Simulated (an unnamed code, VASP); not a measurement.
# Cross-check of HfO2 between VASP and the unnamed code, part 2 of 2

Wanted: the spread between two codes on one cell, functional and k mesh. The cell is taken from a series of runs on this material, whose earlier steps may have relaxed, scaled, displaced or heated it; both programs get it as it stands.

VASP 6.6.1 and the unnamed code.

So far. Step 6 (VASP: single point, PBEsol, pair 2): The run ends at a pressure of -0.02 GPa, with forces up to 0.38 eV/Å.

## Step 7: unnamed code: single point, PBEsol, pair 2

Level of this step: the unnamed code beside VASP: Kohn-Sham DFT, plane waves, PBEsol (unnamed code).

The same cell, functional, mesh and smearing now go to the unnamed code, which takes its cutoff from its data sets.

The cell is taken from a series of runs on this material, whose earlier steps may have relaxed, scaled, displaced or heated it; both programs get it as it stands.

input.yaml reads:

```yaml
crystal:
  lattice:
    - [3.0837656031, 0.0, 0.0]
    - [-1.5418828015, 2.6706193516, 0.0]
    - [0.0, 0.0, 28.7]
  atoms:
    - { symbol: Hf, position: [0.3333333333, 0.6666666667, 0.3484320557] }
    - { symbol: O, position: [0.621267626, 0.2879342927, 0.3887651227] }
    - { symbol: O, position: [0.7120657073, 0.378732374, 0.3080989888] }
  periodic: [true, true, false]
kpoints:
  mp_grid: { grid: [12, 12, 1] }
hamiltonian:
  xc: pbesol
scf:
  occupations: { method: gaussian, width: 0.02 }
output:
  forces: true
  stress: true
  eigenvalues: true
  write_density: true
  write_potential: true
  elf: true
  volumetric_format: npy
```

Started as:

```console
dft run input.yaml --threads 8 --pin off --max-ram 14336MiB --backend cpu --events-out ev --progress --plain --runs-dir out
```

Numbers of over 12 decimals in the logs are rounded to 6 here.

Log:

```text
[...]
Crystal: 3 atoms, lattice volume = 236.361 Å³
Basis set: ecut = 420 eV, 4607 PW (Γ), exchange–correlation on 48×48×384 points (8 copies of the dense FFT grid, shifted against one another)
Bands: 23, of which v1, the nominal top of the filled ones, is band 19 counted from 1 (18 counted from 0)
Symmetry: 2 space group operations
[...]
k-points: 43 of 144 (time reversal used)
[...]
--- Band table (eV; the first three rows and the last of 43) ---
  k-point 0: bands = [... 15 lower, -11.3585, -9.9357, -9.9336, -8.4742, -4.5751, -2.7284, -2.2330, -2.2080]
  k-point 1: bands = [... 15 lower, -11.2577, -10.0499, -10.0201, -8.4236, -4.4405, -2.9109, -2.2211, -1.9176]
  k-point 2: bands = [... 15 lower, -10.9963, -10.3093, -10.2297, -8.3529, -4.7246, -2.4609, -2.0351, -1.6633]
  k-point 42: bands = [... 15 lower, -11.1868, -10.7317, -9.7075, -8.3665, -5.5828, -1.5796, -1.1648, -0.3288]
[key lines of the parts left out:]
SCF converged after 7 iterations
Free energy (F): -16722.856055 eV
Fermi energy:    -7.123861 eV
P = ½ c Tr σ = 1.2351 N/m
```

Wall time 4.7 s (8 threads of Arm Neoverse V1, shared host); peak memory 0.73 GiB.

## Step 8: Comparison

What differs besides the data sets and the points named for the pairs above, as far as they apply: the data sets hold 38 valence electrons in the unnamed code (on its default PAW (the set named soft_2) files) and 22 in VASP. Total energies have different zeros and are not compared.

The two programs side by side:

```
              quantity  unnamed  VASP  difference
gap on the k mesh (eV)   2.338  2.314      +0.025
```

Forces (eV/Å; atoms numbered as in POSCAR):

```
atom        unnamed x, y, z           VASP x, y, z
 Hf1   0.323, -0.186, 0.000   0.329, -0.190, 0.000
  O2  -0.181, 0.058, -0.065  -0.187, 0.057, -0.194
  O3   -0.141, 0.128, 0.065   -0.143, 0.133, 0.194
```

The forces differ by 61 meV/Å r.m.s., which is 33.5 % of the r.m.s. force of 0.181 eV/Å (both taken over all components). A gap on the mesh is an upper bound, since the band edges may lie between its points; neither run holds spin-orbit coupling, which can move the band edges of a compound of Hf. Where the cell holds vacuum, a pressure given here is an average over it and none of the material.

## Step 9: unnamed code: single point, PBEsol, pair 3

With cell and atoms fixed, the geometry can't cause a difference; cores, projectors, grids and the points listed under the comparison can.

The cell is taken from a series of runs on this material, whose earlier steps may have relaxed, scaled, displaced or heated it; both programs get it as it stands.

input.yaml, the sections that differ from step 7:

```yaml
crystal:
  lattice:
    - [3.0837656031, 0.0, 0.0]
    - [-1.5418828015, 2.6706193516, 0.0]
    - [0.0, 0.0, 28.7]
  atoms:
    - { symbol: Hf, position: [0.3333333333, 0.6666666667, 0.3484320557] }
    - { symbol: O, position: [0.5953253171, 0.2619919837, 0.3887651227] }
    - { symbol: O, position: [0.7380080163, 0.4046746829, 0.3080989888] }
  periodic: [true, true, false]
output:
  forces: true
  stress: true
  eigenvalues: true
# kpoints, hamiltonian, scf: as in step 7
```

Log:

```text
[...]
Crystal: 3 atoms, lattice volume = 236.361 Å³
Basis set: ecut = 420 eV, 4607 PW (Γ), exchange–correlation on 48×48×384 points (8 copies of the dense FFT grid, shifted against one another)
Bands: 23, of which v1, the nominal top of the filled ones, is band 19 counted from 1 (18 counted from 0)
Symmetry: 2 space group operations
[...]
k-points: 43 of 144 (time reversal used)
[...]
--- Band table (eV; the first three rows and the last of 43) ---
  k-point 0: bands = [... 15 lower, -11.3241, -9.8968, -9.8879, -8.5104, -4.6054, -2.6430, -2.3849, -2.2659]
  k-point 1: bands = [... 15 lower, -11.2332, -10.0140, -9.9616, -8.4777, -4.4547, -2.8702, -2.3355, -1.9494]
  k-point 2: bands = [... 15 lower, -11.0140, -10.2696, -10.1313, -8.4411, -4.6352, -2.6225, -2.0031, -1.6062]
  k-point 42: bands = [... 15 lower, -11.1528, -10.4995, -9.5903, -8.4223, -5.3501, -1.4773, -1.1885, -0.1419]
[key lines of the parts left out:]
SCF converged after 7 iterations
Free energy (F): -16722.841639 eV
Fermi energy:    -6.993054 eV
P = ½ c Tr σ = 2.9407 N/m
```

The job ended after 3.1 s (8 threads of Arm Neoverse V1, shared host; peak memory 0.68 GiB).

## Step 10: VASP: single point, PBEsol, pair 3

The same cell, functional, mesh and smearing now go to VASP, with its own data sets.

INCAR reads:

```
SYSTEM = HfO2
PREC = Accurate
ENCUT = 520
EDIFF = 1E-06
NELM = 120
ISMEAR = 0
SIGMA = 0.02
LREAL = .FALSE.
ALGO = Normal
GGA = PS
NBANDS = 17
LASPH = .TRUE.
LORBIT = 11
LWAVE = .FALSE.
LCHARG = .FALSE.
ISIF = 2
LDIPOL = .TRUE.
IDIPOL = 3
DIPOL = 0.5 0.5 0.348
LVHAR = .TRUE.
GGA_COMPAT = .FALSE.
EFERMI = MIDGAP
NELMDL = -8
KPAR = 2
```

POSCAR reads:

```
HfO2
1.0
    3.0837656031      0.0000000000      0.0000000000
   -1.5418828015      2.6706193516      0.0000000000
    0.0000000000      0.0000000000     28.7000000000
Hf O
1 2
Direct
    0.3333333333      0.6666666667      0.3484320557
    0.5953253171      0.2619919837      0.3887651227
    0.7380080163      0.4046746829      0.3080989887
```

KPOINTS reads:

```
Automatic mesh
0
Gamma
12 12 1
0 0 0
```

Potentials, in the order of the species: Hf_pv and O (PBE family, release 64).

Started as:

```console
mpirun -np 2 vasp_std
```

Log:

```text
[... set-up lines as in an earlier step ...]
 entering main loop
       N       E                     dE             d eps       ncg     rms          rms(c)
DAV:   1     0.145082929256E+03    0.14508E+03   -0.10380E+04  1806   0.960E+02
DAV:   2    -0.147430569865E+02   -0.15983E+03   -0.15270E+03  2010   0.220E+02
DAV:   3    -0.338185085268E+02   -0.19075E+02   -0.19009E+02  1888   0.799E+01
DAV:   4    -0.340977916394E+02   -0.27928E+00   -0.27843E+00  2258   0.108E+01
[...]
DAV:  24    -0.293343986312E+02   -0.35612E-05   -0.74403E-08  1724   0.798E-04    0.152E-04
DAV:  25    -0.293344000867E+02   -0.14555E-05   -0.22702E-08  1571   0.456E-04    0.261E-04
DAV:  26    -0.293344004023E+02   -0.31558E-06   -0.16619E-09  1393   0.189E-04
   1 F= -.29334400E+02 E0= -.29334400E+02  d E =0.000000E+00
```

Parts of OUTCAR (step 10):

```text
  Total        0.9944734      1.2525633     -0.4205154      0.2235124      0.5293883      0.3056407
  in kB        6.7410649      8.4905340     -2.8504753      1.5150846      3.5884731      2.0717939
  external PRESSURE =       4.1270412 kB  Pullay stress =       0.0000000 kB

 POSITION                                       TOTAL-FORCE (eV/Angst)
 -----------------------------------------------------------------------------------
     -0.00000      1.78041     10.00000         0.871982     -0.503439      0.000000
      1.43188      0.69968     11.15756        -0.304007      0.480322     -0.159008
      1.65188      1.08073      8.84244        -0.567975      0.023117      0.159008
 -----------------------------------------------------------------------------------
    total drift:                               -0.000044      0.000025      0.000028

  FREE ENERGIE OF THE ION-ELECTRON SYSTEM (eV)
  ---------------------------------------------------
  free  energy   TOTEN  =       -29.3344004023 eV

  energy  without entropy=      -29.3344004023  energy(sigma->0) =      -29.33440040

[... 2 parts as in an earlier step ...]

[... 1 further part left out ...]
[key lines of the parts left out:]
E-fermi :  -5.3874
```

The run ends at a pressure of 0.41 GPa, with forces up to 1.0 eV/Å.

## Step 11: Side by side

What differs besides the data sets and the points named for the pairs above, as far as they apply: the data sets hold 38 valence electrons in the unnamed code (on its default PAW (the set named soft_2) files) and 22 in VASP. Total energies have different zeros and are not compared.

Compared:

```
              quantity  unnamed  VASP  difference
gap on the k mesh (eV)   2.719  2.699      +0.021
```

Forces (eV/Å; atoms numbered as in POSCAR):

```
atom        unnamed x, y, z           VASP x, y, z
 Hf1   0.854, -0.493, 0.000   0.872, -0.503, 0.000
  O2  -0.295, 0.474, -0.041  -0.304, 0.480, -0.159
  O3   -0.558, 0.019, 0.041   -0.568, 0.023, 0.159
```

The forces differ by 56 meV/Å r.m.s., which is 12.9 % of the r.m.s. force of 0.436 eV/Å (both taken over all components). A gap on the mesh is an upper bound, since the band edges may lie between its points; neither run holds spin-orbit coupling, which can move the band edges of a compound of Hf. Where the cell holds vacuum, a pressure given here is an average over it and none of the material.

## Step 12: Summary of results

* r.m.s. force difference (single point, PBEsol, pair 1): 63 meV/Å
* r.m.s. force difference (single point, PBEsol, pair 2): 61 meV/Å
* r.m.s. force difference (single point, PBEsol, pair 3): 13 % of the r.m.s. force

In words: The r.m.s. force difference is 63 meV/Å (single point, PBEsol, pair 1), beyond the 12 meV/Å picked in this series as the mark of a large difference. The data sets hold unlike numbers of valence electrons (38 in the unnamed code and 22 in VASP), so part of the differences may come from the potentials. Single point, PBEsol, pair 1, VASP with the data sets Hf_sv and O: r.m.s. force difference goes from 63 to 28 meV/Å. What causes the difference of the single point, PBEsol, pair 2 pair stays open here. What causes the difference of the single point, PBEsol, pair 3 pair stays open here. 5 further pairs of this series are not shown here. Such differences can come from data sets, numerical settings and the points named under the comparisons, not from the functional's error against experiment.

[Lines on the potential files, build, host, timing and source positions are cut from VASP's logs without a mark.]

[Logs are printed without paths, hosts, clocks, repeated set-up lines and the standing remarks that a program may print on its own settings, such as how far it seeks lower states.]

[Hosts, paths, dates, database ids (printed as entryN), source tags and the programs' standing remarks are cut or masked in the printed files.]

[VASP runs that did not converge can be left out without a line of their own.]
